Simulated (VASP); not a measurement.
# Sb2Ru in VASP: further runs

Sb2Ru is run at these levels: PBEsol; tasks: relaxation of shape and atoms at fixed volume, single point.

Program: VASP 6.6.1. These are calculated values, not measurements. Logs are shortened: lines on timing, memory, paths and dates and some standing lists are left out, and cuts for length are marked.

**1. The cell of the first run**

Symmetry: P-3m1, No. 164, trigonal system. The conventional cell has a = 3.475 Å, b = 3.475 Å, c = 5.843 Å, α = 90.00°, β = 90.00°, γ = 120.00°. Ru (site symmetry -3m) has 6 Sb at 2.62 Å and 6 Ru at 3.47 Å within 3.5 Å. Sb (site symmetry 3m) has 3 Ru at 2.62 Å and 9 Sb at 3.18 to 3.47 Å within 3.5 Å.

**2. Relaxation of shape and atoms at fixed volume, PBEsol (20.36 Å³/atom)**

Input file INCAR:

```
PREC = Accurate
ENCUT = 600
EDIFF = 1E-6
ISMEAR = 0
SIGMA = 0.05
LREAL = False
LASPH = True
NELM = 80
ALGO = Fast
ISIF = 4
LWAVE = False
LCHARG = False
GGA = PS
IBRION = 2
NSW = 60
EDIFFG = -0.01
```

Input file KPOINTS:

```
regular mesh
0
Gamma
  10 10 6
```

Input file POSCAR:

```
Sb2Ru
1.0
    3.4746101983      0.0000000000      0.0000000000
   -1.7373050991      3.0091006999      0.0000000000
    0.0000000000      0.0000000000      5.8431659066
Ru Sb
1 2
Direct
    0.0000000000      0.0000000000      0.0000000000
    0.3333333333      0.6666666667      0.2889507070
    0.6666666667      0.3333333333      0.7110492930
```

Potentials or basis: VASP PAW PBE potentials, release 64 (Ru_pv, Sb).

Launch:

```
$ cat potpaw_PBE.64/Ru_pv/POTCAR potpaw_PBE.64/Sb/POTCAR > POTCAR
$ mpirun -np 1 vasp_std > vasp.out
```

OUTCAR:

```text
PREC = Accurate
   ENCUT = 600
   EDIFF = 1E-6
   ISMEAR = 0
   LREAL = False
   LASPH = True
   NELM = 80
   ISIF = 4
   GGA = PS
   IBRION = 2
   NSW = 60
   EDIFFG = -0.01

 ion  position               nearest neighbor table
   1  0.000  0.000  0.000-   2 2.62   3 2.62   2 2.62   3 2.62   3 2.62   2 2.62
   2  0.333  0.667  0.289-   1 2.62   1 2.62   1 2.62   3 3.18   3 3.18   3 3.18
   3  0.667  0.333  0.711-   1 2.62   1 2.62   1 2.62   2 3.18   2 3.18   2 3.18

  LATTYP: Found a hexagonal cell.
 ALAT       =     3.4746101983
 C/A-ratio  =     1.6816752306

  Lattice vectors:

 A1 = (   3.4746101983,   0.0000000000,   0.0000000000)
 A2 = (  -1.7373050991,   3.0091006999,   0.0000000000)
 A3 = (   0.0000000000,   0.0000000000,   5.8431659066)

Analysis of symmetry for initial positions (statically):
=====================================================================
 Subroutine PRICEL returns:
 Original cell was already a primitive cell.

 Routine SETGRP: Setting up the symmetry group for a
 hexagonal supercell.

 Subroutine GETGRP returns: Found 12 space group operations
 (whereof 12 operations were pure point group operations)
 out of a pool of 24 trial point group operations.

The static configuration has the point symmetry D_3d.

Analysis of symmetry for dynamics (positions and initial velocities):
=====================================================================
 Subroutine PRICEL returns:
 Original cell was already a primitive cell.

 Routine SETGRP: Setting up the symmetry group for a
 hexagonal supercell.

 Subroutine GETGRP returns: Found 12 space group operations
 (whereof 12 operations were pure point group operations)
 out of a pool of 24 trial point group operations.

The dynamic configuration has the point symmetry D_3d.

 Subroutine INISYM returns: Found 12 space group operations
 (whereof 12 operations are pure point group operations),
 and found     1 'primitive' translations

----------------------------------------------------------------------------------------

                                     Primitive cell

  volume of cell :      61.0929

  direct lattice vectors                    reciprocal lattice vectors
     3.474610198  0.000000000  0.000000000     0.287802068  0.166162601  0.000000000
[... 98 lines left out ...]
   PSTRESS=    0.0 pullay stress
   NELECT =      24.0000    total number of electrons
   NUPDOWN=      -1.0000    fix difference up-down
   EMIN   =  10.00;   EMAX   =-10.00  energy-range for DOS
   EFERMI =   0.00;   METHOD = LEGACY
   ISMEAR =     0;   SIGMA  =   0.05  broadening in eV -4-tet -1-fermi 0-gaus
   EFERMI_NEDOS =   21; number of points for ismear=-14 and -15
   IALGO  =     68    algorithm
   IMIX   =      4    mixing-type and parameters
     AMIX     =   0.40;   BMIX     =  1.00
     AMIX_MAG =   1.60;   BMIX_MAG =  1.00
  volume/ion in A,a.u.               =      20.36       137.43
  Fermi-wavevector in a.u.,A,eV,Ry     =   1.198988  2.265759 19.559363  1.437573
  Thomas-Fermi vector in A             =   2.334863
   LORBIT       =      0    0 simple, 1 ext, 2 COOP (PROOUT), +10 PAW based schemes
   GGA     = PS    functional components
   LHFCALC =     F    Hartree Fock is set to
   AEXX    =    0.0000 exact exchange contribution
   IVDW    =     0    specifies the selected vdW correction
   LEPSILON=     F    determine dielectric tensor
   LRPA    =     F    only Hartree local field effects (RPA)
 conjugate gradient relaxation of ions
 non-spin polarized calculation
 RMM-DIIS sequential band-by-band and
 Gauss-broadening in eV      SIGMA  =   0.05
  energy-cutoff  :      600.00
  volume of cell :       61.09
 maximum number of plane-waves:      2054
   NGX = 13   NGY = 13   NGZ = 23

--------------------------------------- Ionic step        1  -------------------------------------------

 number of electron      24.0000002 magnetization

 Free energy of the ion-electron system (eV)
  ---------------------------------------------------
  ext. energy  EPLUGINS =         0.00000000
  ---------------------------------------------------
  free energy    TOTEN  =       -19.12318493 eV

  energy without entropy =      -19.12079888  energy(sigma->0) =      -19.12199191

------------------------ aborting loop because EDIFF is reached ----------------------------------------

  FORCE on cell =-STRESS in cart. coord.  units (eV):
  Direction    XX          YY          ZZ          XY          YZ          ZX
  --------------------------------------------------------------------------------------
  -------------------------------------------------------------------------------------
  Total        1.6850484      1.6850484      1.7761989      0.0000000     -0.0000000      0.0000000
  in kB       44.1908081     44.1908081     46.5812506      0.0000000     -0.0000000      0.0000000
  external PRESSURE =      44.9876223 kB  Pullay stress =       0.0000000 kB
[... 61 lines left out ...]
--------------------------------------- Ionic step        3  -------------------------------------------

 number of electron      24.0000002 magnetization

 Free energy of the ion-electron system (eV)
  ---------------------------------------------------
  ext. energy  EPLUGINS =         0.00000000
  ---------------------------------------------------
  free energy    TOTEN  =       -19.12486396 eV

  energy without entropy =      -19.12242908  energy(sigma->0) =      -19.12364652

 E-fermi :  10.4194     XC(G=0): -11.5744

 val. band max:       10.4190519245   @ k =   0.1000   0.1000   0.5000
 cond. band min:      10.4448685934   @ k =   0.2000   0.0000   0.3333
 fundamental gap:      0.0258166689
 Fermi energy:        10.4194006547

 k-point     1 :       0.0000    0.0000    0.0000
  band No.  band energies     occupation
      1     -32.0398      2.00000
      2     -31.8280      2.00000
      3     -31.8280      2.00000
      4      -2.6898      2.00000
      5       0.8372      2.00000
      6       3.8290      2.00000
[... 433 lines left out ...]
      3     -31.8429      2.00000
      4       0.6097      2.00000
      5       1.2838      2.00000
      6       4.1633      2.00000
[... 8 lines left out ...]
     15      12.7215      0.00000
     16      14.9597      0.00000

 [... further k-points ...]

------------------------ aborting loop because EDIFF is reached ----------------------------------------

  FORCE on cell =-STRESS in cart. coord.  units (eV):
  Direction    XX          YY          ZZ          XY          YZ          ZX
  --------------------------------------------------------------------------------------
  -------------------------------------------------------------------------------------
  Total        1.5150893      1.5150893      1.5274274      0.0000000      0.0000000     -0.0000000
  in kB       39.7335884     39.7335884     40.0571568      0.0000000      0.0000000     -0.0000000
  external PRESSURE =      39.8414445 kB  Pullay stress =       0.0000000 kB
[... 18 lines left out ...]
  FREE ENERGIE OF THE ION-ELECTRON SYSTEM (eV)
  ---------------------------------------------------
  free  energy   TOTEN  =       -19.1248639575 eV

  energy  without entropy=      -19.1224290836  energy(sigma->0) =      -19.12364652

 reached required accuracy - stopping structural energy minimisation
```

OSZICAR:

```text
N       E                     dE             d eps       ncg     rms          rms(c)
DAV:   1     0.167384019345E+03    0.16738E+03   -0.13052E+04  2616   0.150E+03
DAV:   2    -0.147907025949E+02   -0.18217E+03   -0.18040E+03  2856   0.331E+02
DAV:   3    -0.194181471546E+02   -0.46274E+01   -0.45771E+01  2888   0.565E+01
DAV:   4    -0.194785096328E+02   -0.60362E-01   -0.60350E-01  2904   0.700E+00
[... 20 lines left out ...]
DAV:   1    -0.191248768935E+02   -0.10400E-03   -0.44959E-03  2384   0.480E-01    0.420E-02
RMM:   2    -0.191248668027E+02    0.10091E-04   -0.14250E-04  2304   0.935E-02    0.295E-02
RMM:   3    -0.191248663776E+02    0.42506E-06   -0.31724E-05  2319   0.412E-02    0.144E-02
RMM:   4    -0.191248640821E+02    0.22956E-05   -0.11428E-05  2294   0.272E-02    0.929E-03
RMM:   5    -0.191248639575E+02    0.12457E-06   -0.26988E-06  1526   0.134E-02
   3 F= -.19124864E+02 E0= -.19123647E+02  d E =-.167902E-02
```

CONTCAR:

```text
Sb2Ru
   1.00000000000000
     3.4723666905157646    0.0000000000020688    0.0000000000000000
    -1.7361833452061228    3.0071577651588117   -0.0000000000000000
     0.0000000000000000   -0.0000000000000000    5.8507189240826252
  Ru              Sb
     1     2
Direct
     0.0000000000000000    1.0000000000000000    0.0000000000000000
     0.3333333332999970    0.6666666667000030    0.2907093538732627
     0.6666666667000030    0.3333333332999970    0.7092906461267374

  0.00000000E+00  0.00000000E+00  0.00000000E+00
  0.00000000E+00  0.00000000E+00  0.00000000E+00
  0.00000000E+00  0.00000000E+00  0.00000000E+00
```

It took 2.7 min on 1 thread of Oxide Virtual Turin-like, shared host; peak memory 0.22 GiB.

Results:

```
Free energy               : -19.1249 eV
Energy gained by relaxing : 0.6 meV/atom
Ionic steps               : 3
Pressure after relaxing   : 4.0 GPa
Band gap on the k mesh    : zero (bands 12 and 13 overlap by 4.20 eV)
```

Forces in eV/Å, atoms in the order of the input:
```
Ru   0.000  0.000  0.000
Sb   0.000  0.000 -0.002
Sb   0.000  0.000  0.002
```

Step by step:
| step | energy change (eV) | largest force (eV/Å) | pressure (GPa) | volume (Å³) |
| --- | --- | --- | --- | --- |
| 1 | 0.0000 | 0.1611 | 4.50 | 61.09 |
| 2 | -0.0016 | 0.0374 | 4.10 | 61.09 |
| 3 | -0.0017 | 0.0023 | 3.98 | 61.09 |

Final structure:
```xyz
3
Lattice="3.4724 0.0000 0.0000 -1.7362 3.0072 0.0000 0.0000 0.0000 5.8507" Properties=species:S:1:pos:R:3 pbc="T T T"
Ru   -1.7362    3.0072    0.0000
Sb    0.0000    2.0048    1.7009
Sb    1.7362    1.0024    4.1499
```

Levels at points of the mesh, in eV from the Fermi level:
| k point | band 9 | band 10 | band 11 | band 12 | band 13 | band 14 | band 15 | band 16 |
| --- | --- | --- | --- | --- | --- | --- | --- | --- |
| (0.00, 0.00, 0.00) | -1.89 | -1.65 | -1.65 | 3.76 | 3.76 | 3.80 | 4.17 | 4.17 |
| (0.50, 0.00, 0.00) | -2.89 | -2.47 | -1.20 | -0.52 | -0.44 | 0.57 | 1.89 | 5.21 |
| (0.00, 0.00, 0.50) | -2.68 | -1.66 | -1.66 | 1.48 | 2.65 | 2.65 | 5.77 | 5.77 |
| (0.50, 0.00, 0.50) | -3.23 | -2.47 | -0.52 | 0.24 | 1.04 | 1.38 | 2.36 | 4.37 |

Caveat: the PAW data sets were made with another functional, which shifts forces and pressure a little; spin-orbit coupling is left out, which moves the levels of the heavy elements.

**3. Single point, PBEsol**

This run uses another cell than the first one, of 21.21 Å³/atom.

Input file INCAR:

```
SYSTEM = Sb2Ru
ALGO = Fast
EDIFF = 1E-7
ENCUT = 520
GGA = PS
ISIF = 2
ISMEAR = 0
LASPH = .TRUE.
LCHARG = .TRUE.
LELF = .TRUE.
LREAL = .FALSE.
LVHAR = .TRUE.
LWAVE = .FALSE.
NBANDS = 19
NELM = 80
PREC = Accurate
SIGMA = 0.05
```

Input file KPOINTS:

```
k-points
0
G
  10 10 6
  0 0 0
```

Input file POSCAR:

```
Sb2Ru
1.0
    3.5265094451      0.0000000000     -0.0352650945
   -1.7632547225      3.0540467661      0.0176325472
   -0.0590879689      0.0000000000      5.9087968909
Ru Sb
1 2
Direct
    0.0000000000      0.0000000000      0.0000000000
    0.3333333333      0.6666666667      0.2866812449
    0.6666666667      0.3333333333      0.7133187551
```

Potentials or basis: VASP PAW PBE potentials, release 64 (Ru_pv, Sb).

Launch:

```
$ cat potpaw_PBE.64/Ru_pv/POTCAR potpaw_PBE.64/Sb/POTCAR > POTCAR
$ mpirun -np 1 vasp_std > vasp.out
```

OUTCAR:

```text
SYSTEM = Sb2Ru
   EDIFF = 1E-7
   ENCUT = 520
   GGA = PS
   ISIF = 2
   ISMEAR = 0
   LASPH = .TRUE.
   LREAL = .FALSE.
   NELM = 80
   PREC = Accurate

 ion  position               nearest neighbor table
   1  0.000  0.000  0.000-   2 2.63   3 2.63   2 2.65   3 2.65   3 2.67   2 2.67
   2  0.333  0.667  0.287-   1 2.63   1 2.65   1 2.67   3 3.21   3 3.24   3 3.27
   3  0.667  0.333  0.713-   1 2.63   1 2.65   1 2.67   2 3.21   2 3.24   2 3.27

[... 728 lines left out ...]

  FORCE on cell =-STRESS in cart. coord.  units (eV):
  Direction    XX          YY          ZZ          XY          YZ          ZX
  --------------------------------------------------------------------------------------
  -------------------------------------------------------------------------------------
  Total       -0.0140484     -0.0333841     -0.0744561     -0.3648756     -0.0126649      0.6758810
  in kB       -0.3537204     -0.8405688     -1.8747113     -9.1871120     -0.3188857     17.0178414
  external PRESSURE =      -1.0230002 kB  Pullay stress =       0.0000000 kB

 VOLUME and BASIS-vectors are now :
 -----------------------------------------------------------------------------
  energy-cutoff  :      520.00
  volume of cell :       63.63
      direct lattice vectors                 reciprocal lattice vectors
     3.526509445  0.000000000 -0.035265094     0.283594876  0.163717205  0.002835949
    -1.763254722  3.054046766  0.017632547     0.000000000  0.327434410  0.000000000
    -0.059087969  0.000000000  5.908796891     0.001692561  0.000000000  0.169256116

 POSITION                                       TOTAL-FORCE (eV/Angst)
 -----------------------------------------------------------------------------------
      0.00000      0.00000      0.00000        -0.000000      0.000000      0.000000
     -0.01694      2.03603      1.69394         0.135338     -0.005418     -0.011875
      1.72111      1.01802      4.19722        -0.135338      0.005418      0.011875
 -----------------------------------------------------------------------------------
    total drift:                                0.000000      0.000000     -0.000000

  FREE ENERGIE OF THE ION-ELECTRON SYSTEM (eV)
  ---------------------------------------------------
  free  energy   TOTEN  =       -19.1478972297 eV

  energy  without entropy=      -19.1455539947  energy(sigma->0) =      -19.14672561
```

OSZICAR:

```text
N       E                     dE             d eps       ncg     rms          rms(c)
DAV:   1     0.135177937947E+03    0.13518E+03   -0.12025E+04 13600   0.112E+03
DAV:   2    -0.148089400785E+02   -0.14999E+03   -0.14732E+03 13644   0.266E+02
DAV:   3    -0.194354188246E+02   -0.46265E+01   -0.45551E+01 13579   0.464E+01
DAV:   4    -0.195009393138E+02   -0.65520E-01   -0.65465E-01 14042   0.596E+00
DAV:   5    -0.195027159724E+02   -0.17767E-02   -0.17765E-02 13777   0.944E-01    0.979E+00
RMM:   6    -0.192168557737E+02    0.28586E+00   -0.45854E-01 11729   0.482E+00    0.436E+00
RMM:   7    -0.192177971116E+02   -0.94134E-03   -0.18945E-01 12587   0.179E+00    0.252E+00
RMM:   8    -0.191496553111E+02    0.68142E-01   -0.11141E-01 11975   0.235E+00    0.464E-01
RMM:   9    -0.191478096053E+02    0.18457E-02   -0.85065E-03 12748   0.630E-01    0.700E-02
RMM:  10    -0.191478778593E+02   -0.68254E-04   -0.10471E-03 13661   0.244E-01    0.514E-02
RMM:  11    -0.191478932348E+02   -0.15375E-04   -0.17743E-04 15036   0.106E-01    0.203E-02
RMM:  12    -0.191478971191E+02   -0.38843E-05   -0.52099E-05 15684   0.487E-02    0.976E-03
RMM:  13    -0.191478975290E+02   -0.40995E-06   -0.96752E-06 16318   0.166E-02    0.498E-03
RMM:  14    -0.191478971946E+02    0.33441E-06   -0.14953E-06 14825   0.657E-03    0.106E-03
RMM:  15    -0.191478973030E+02   -0.10831E-06   -0.22175E-07 11071   0.303E-03    0.101E-03
RMM:  16    -0.191478972297E+02    0.73281E-07   -0.62364E-08  8597   0.158E-03
   1 F= -.19147897E+02 E0= -.19146726E+02  d E =-.234323E-02
```

Run time: 11 min. Hardware: 1 thread of Oxide Virtual Turin-like, shared host; peak memory 0.44 GiB.

Results:

| Property | Result |
| --- | --- |
| Free energy | -19.1479 eV |
| Pressure | -0.1 GPa |
| Largest force | 0.136 eV/Å |
| Band gap on the k mesh | zero (bands 12 and 13 overlap by 3.89 eV) |

Forces in eV/Å, atoms in the order of the input:
```
Ru   0.000  0.000  0.000
Sb   0.135 -0.005 -0.012
Sb  -0.135  0.005  0.012
```

Caveat: the PAW data sets were made with another functional, which shifts forces and pressure a little; spin-orbit coupling is left out, which moves the levels of the heavy elements.

The gap in the log of VASP goes by the Fermi energy; the results here count the filled bands.